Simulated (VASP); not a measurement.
# Li4GeN2 (I4/mmm) in VASP: further runs, part 2 of 2

VASP 6.6.1.

### 3 Relaxation of cell and atoms, PBE

This run uses another cell than the first one, of 11.54 Å³/atom, 0.770 times its volume.

Input file INCAR:

```
SYSTEM = Li4GeN2
  PREC = Normal
  ENCUT = 520
  EDIFF = 1E-4
  ISMEAR = 0
  SIGMA = 0.15
  LREAL = .False.
  LASPH = .True.
  NELM = 60
  ALGO = Fast
  ISIF = 3
  LWAVE = .False.
  LCHARG = .False.
  GGA = PE
  IBRION = 2
  NSW = 24
  EDIFFG = -0.08
  KPAR = 2
```

Input file KPOINTS:

```
Automatic mesh
0
Gamma
  5 5 2
  0 0 0
```

Input file POSCAR:

```
Li4GeN2
1.0
    3.6000000000      0.0000000000      0.0000000000
   -1.8000000000      3.1176914500      0.0000000000
    0.0000000000      0.0000000000      7.2000000000
Li Ge N
4 1 2
Direct
    0.6666666700      0.3333333300      0.2500000000
    0.3333333300      0.6666666700      0.2500000000
    0.3333333300      0.6666666700      0.7500000000
    0.6666666700      0.3333333300      0.7500000000
    0.0000000000      0.0000000000      0.0000000000
    0.0000000000      0.0000000000      0.7400000000
    0.0000000000      0.0000000000      0.2600000000
```

Potentials or basis: VASP PAW PBE potentials, release 64 (Li_sv, Ge_d, N).

Launch:

```
$ cat potpaw_PBE.64/Li_sv/POTCAR potpaw_PBE.64/Ge_d/POTCAR potpaw_PBE.64/N/POTCAR > POTCAR
$ mpirun -np 2 vasp_std > vasp.out
```

OUTCAR:

```text
SYSTEM = Li4GeN2
   PREC = Normal
   ENCUT = 520
   EDIFF = 1E-4
   ISMEAR = 0
   LREAL = .False.
   LASPH = .True.
   NELM = 60
   ISIF = 3
   GGA = PE
   IBRION = 2
   NSW = 24
   EDIFFG = -0.08

 ion  position               nearest neighbor table
   1  0.667  0.333  0.250-   2 2.08   2 2.08   2 2.08   7 2.08   7 2.08   7 2.08   5 2.75   5 2.75
                             5 2.75
   2  0.333  0.667  0.250-   1 2.08   1 2.08   1 2.08   7 2.08   7 2.08   7 2.08   5 2.75   5 2.75
                             5 2.75
   3  0.333  0.667  0.750-   4 2.08   4 2.08   4 2.08   6 2.08   6 2.08   6 2.08   5 2.75   5 2.75
                             5 2.75
   4  0.667  0.333  0.750-   3 2.08   3 2.08   3 2.08   6 2.08   6 2.08   6 2.08   5 2.75   5 2.75
                             5 2.75
   5  0.000  0.000  0.000-   6 1.87   7 1.87   3 2.75   4 2.75   1 2.75   2 2.75   2 2.75   3 2.75
                             1 2.75   4 2.75   1 2.75   4 2.75   2 2.75   3 2.75
   6  0.000  0.000  0.740-   5 1.87   4 2.08   3 2.08   3 2.08   4 2.08   4 2.08   3 2.08
   7  0.000  0.000  0.260-   5 1.87   2 2.08   1 2.08   2 2.08   1 2.08   1 2.08   2 2.08

  LATTYP: Found a hexagonal cell.
 ALAT       =     3.6000000000
 C/A-ratio  =     2.0000000000

  Lattice vectors:

 A1 = (   3.6000000000,   0.0000000000,   0.0000000000)
 A2 = (  -1.8000000000,   3.1176914500,   0.0000000000)
 A3 = (   0.0000000000,   0.0000000000,   7.2000000000)

Analysis of symmetry for initial positions (statically):
=====================================================================
 Subroutine PRICEL returns:
 Original cell was already a primitive cell.

 Routine SETGRP: Setting up the symmetry group for a
 hexagonal supercell.

 Subroutine GETGRP returns: Found 24 space group operations
 (whereof 24 operations were pure point group operations)
 out of a pool of 24 trial point group operations.

The static configuration has the point symmetry D_6h.

Analysis of symmetry for dynamics (positions and initial velocities):
=====================================================================
 Subroutine PRICEL returns:
 Original cell was already a primitive cell.

 Routine SETGRP: Setting up the symmetry group for a
 hexagonal supercell.

[... 114 lines left out ...]
   ISMEAR =     0;   SIGMA  =   0.15  broadening in eV -4-tet -1-fermi 0-gaus
   EFERMI_NEDOS =   21; number of points for ismear=-14 and -15
   IALGO  =     68    algorithm
   IMIX   =      4    mixing-type and parameters
     AMIX     =   0.40;   BMIX     =  1.00
     AMIX_MAG =   1.60;   BMIX_MAG =  1.00
  volume/ion in A,a.u.               =      11.54        77.91
  Fermi-wavevector in a.u.,A,eV,Ry     =   1.250316  2.362754 21.269837  1.563289
  Thomas-Fermi vector in A             =   2.384315
   LORBIT       =      0    0 simple, 1 ext, 2 COOP (PROOUT), +10 PAW based schemes
   GGA     = PE    functional components
   LHFCALC =     F    Hartree Fock is set to
   AEXX    =    0.0000 exact exchange contribution
   IVDW    =     0    specifies the selected vdW correction
   LEPSILON=     F    determine dielectric tensor
   LRPA    =     F    only Hartree local field effects (RPA)
 conjugate gradient relaxation of ions
 non-spin polarized calculation
 RMM-DIIS sequential band-by-band and
 Gauss-broadening in eV      SIGMA  =   0.15
  energy-cutoff  :      520.00
  volume of cell :       80.81
 maximum number of plane-waves:      2186
   NGX = 13   NGY = 13   NGZ = 27

--------------------------------------- Ionic step        1  -------------------------------------------

 number of electron      35.9999796 magnetization

 Free energy of the ion-electron system (eV)
  ---------------------------------------------------
  ext. energy  EPLUGINS =         0.00000000
  ---------------------------------------------------
  free energy    TOTEN  =       -29.57169369 eV

  energy without entropy =      -29.56512179  energy(sigma->0) =      -29.56840774

------------------------ aborting loop because EDIFF is reached ----------------------------------------

  FORCE on cell =-STRESS in cart. coord.  units (eV):
  Direction    XX          YY          ZZ          XY          YZ          ZX
  --------------------------------------------------------------------------------------
  -------------------------------------------------------------------------------------
  Total        1.3440151      1.3440151      2.3538283      0.0000000      0.0000000      0.0000000
  in kB       26.6468945     26.6468945     46.6677906      0.0000000      0.0000000      0.0000000
  external PRESSURE =      33.3205265 kB  Pullay stress =       0.0000000 kB
[... 274 lines left out ...]
--------------------------------------- Ionic step        8  -------------------------------------------

 number of electron      35.9999956 magnetization

 Free energy of the ion-electron system (eV)
  ---------------------------------------------------
  ext. energy  EPLUGINS =         0.00000000
  ---------------------------------------------------
  free energy    TOTEN  =       -29.65827271 eV

  energy without entropy =      -29.65514595  energy(sigma->0) =      -29.65670933

 E-fermi :   3.6287     XC(G=0):  -9.0430

 val. band max:        3.4210257247   @ k =   0.2000   0.0000   0.5000
 cond. band min:       3.8455058212   @ k =   0.4000   0.0000   0.0000
 fundamental gap:      0.4244800965
 Fermi energy:         3.6287162962

 k-point     1 :       0.0000    0.0000    0.0000
  band No.  band energies     occupation
      1     -42.8248      2.00000
      2     -42.8239      2.00000
      3     -42.4856      2.00000
      4     -42.4853      2.00000
      5     -21.6387      2.00000
      6     -21.6387      2.00000
[... 273 lines left out ...]
  FREE ENERGIE OF THE ION-ELECTRON SYSTEM (eV)
  ---------------------------------------------------
  free  energy   TOTEN  =       -29.6582727116 eV

  energy  without entropy=      -29.6551459500  energy(sigma->0) =      -29.65670933

 reached required accuracy - stopping structural energy minimisation
```

Run time: 36 s. Hardware: 2 MPI ranks of Intel Xeon 6975P-C (Granite Rapids), shared host; peak memory 0.15 GiB.

These settings aren't checked as converged: the numbers below hold their error.

What came out:

```
Free energy                            : -29.6583 eV
Relaxed volume                         : 12.27 Å³/atom
Relaxed cell                           : a = 3.638 Å, b = 3.638 Å, c = 7.491 Å, α = 90.00°, β = 90.00°, γ = 120.00°
Space group after relaxing (to 0.05 Å) : P6/mmm (No. 191)
Energy gained by relaxing              : 12.4 meV/atom
Ionic steps                            : 8
Largest force after relaxing           : 0.040 eV/Å
Band gap on the k mesh                 : 0.42 eV, indirect (least direct gap 0.99 eV)
```

Caveat: the k mesh is coarse (spacing up to 0.44 Å⁻¹), so the values aren't converged; the cutoff is under 1.25 times the usual one of these potentials, so pressure, stress and relaxed cells hold a basis-set (Pulay) error; an odd mesh through Γ misses points on the zone boundary, where band edges often lie; the relaxation stopped at a loose force limit of 0.08 eV/Å, so its end isn't a converged minimum.

### 4 Relaxation of cell and atoms, PBE

This run uses another cell than the first one, of 15.08 Å³/atom, 1.006 times its volume.

INCAR is that of step 3.

Input file KPOINTS:

```
Automatic mesh
0
Gamma
  4 4 4
  0 0 0
```

Input file POSCAR:

```
Li4GeN2
1.0
    2.1206710100      1.2243699800      6.7743465800
   -2.1206710100      1.2243699800      6.7743465800
    0.0000000000     -2.4487399600      6.7743465800
Li Ge N
4 1 2
Direct
    0.2083316100      0.2083316100      0.2083316100
    0.7916683900      0.7916683900      0.7916683900
    0.3917140700      0.3917140700      0.3917140700
    0.6082859300      0.6082859300      0.6082859300
    0.0000000000      0.0000000000      0.0000000000
    0.9105407600      0.9105407600      0.9105407600
    0.0894592400      0.0894592400      0.0894592400
```

Launch:

```
$ cat potpaw_PBE.64/Li_sv/POTCAR potpaw_PBE.64/Ge_d/POTCAR potpaw_PBE.64/N/POTCAR > POTCAR
$ mpirun -np 2 vasp_std > vasp.out
```

Run time: 4.3 min. Hardware: 2 MPI ranks of Intel Xeon 6975P-C (Granite Rapids), shared host; peak memory 0.27 GiB.

These settings aren't checked as converged: the numbers below hold their error.

Results:

```
Free energy                            : -30.9059 eV
Relaxed volume                         : 10.25 Å³/atom
Relaxed cell                           : a = 6.846 Å, b = 6.846 Å, c = 6.846 Å, α = 30.16°, β = 30.16°, γ = 30.16°
Space group after relaxing (to 0.05 Å) : R-3m (No. 166)
Energy gained by relaxing              : 259.9 meV/atom
Ionic steps                            : 18
Largest force after relaxing           : 0.056 eV/Å
Band gap on the k mesh                 : 0.44 eV, indirect (least direct gap 1.22 eV)
```

Caveat: the k mesh is coarse (spacing up to 0.43 Å⁻¹), so the values aren't converged; the cutoff is under 1.25 times the usual one of these potentials, so pressure, stress and relaxed cells hold a basis-set (Pulay) error; the volume moved by over 15 % at a fixed basis, so the end points are rough; the relaxation stopped at a loose force limit of 0.08 eV/Å, so its end isn't a converged minimum.

### 5 Relaxation of cell and atoms, PBE

This run uses another cell than the first one, of 13.47 Å³/atom, 0.899 times its volume.

INCAR is that of step 4.

Input file KPOINTS:

```
Automatic mesh
0
Gamma
  3 3 4
  0 0 0
```

Input file POSCAR:

```
Li4GeN2
1.0
    5.1264092100      0.0000000000      0.0000000000
   -2.5632046100      4.4396006100      0.0000000000
    0.0000000000      0.0000000000      4.1443510900
Li Ge N
4 1 2
Direct
    0.5563182500      0.0000000000      0.0000000000
    0.0000000000      0.5563182500      0.0000000000
    0.4436817500      0.4436817500      0.0000000000
    0.0000000000      0.0000000000      0.5000000000
    0.0000000000      0.0000000000      0.0000000000
    0.3333333300      0.6666666700      0.0000000000
    0.6666666700      0.3333333300      0.0000000000
```

Launch:

```
$ cat potpaw_PBE.64/Li_sv/POTCAR potpaw_PBE.64/Ge_d/POTCAR potpaw_PBE.64/N/POTCAR > POTCAR
$ mpirun -np 2 vasp_std > vasp.out
```

Wall time 92 s (2 MPI ranks of Intel Xeon 6975P-C (Granite Rapids), shared host); peak memory 0.16 GiB.

The run converged, but some of its settings lie outside the range that counts as converged, so its numbers aren't taken as properties of the crystal.

What came out:

| Property | Result |
| --- | --- |
| Free energy | -22.1853 eV |
| Relaxed volume | 20.74 Å³/atom |
| Relaxed cell | a = 5.918 Å, b = 5.918 Å, c = 4.787 Å, α = 90.00°, β = 90.00°, γ = 120.00° |
| Space group after relaxing (to 0.05 Å) | P6/mmm (No. 191) |
| Energy gained by relaxing | 565.2 meV/atom |
| Ionic steps | 14 |
| Largest force after relaxing | 0.011 eV/Å |
| Band gap on the k mesh | none (metal or under the smearing width) |

Caveat: the k mesh is coarse (spacing up to 0.47 Å⁻¹), so the values aren't converged; the cutoff is under 1.25 times the usual one of these potentials, so pressure, stress and relaxed cells hold a basis-set (Pulay) error; the volume moved by over 15 % at a fixed basis, so the end points are rough; the relaxation stopped at a loose force limit of 0.08 eV/Å, so its end isn't a converged minimum.
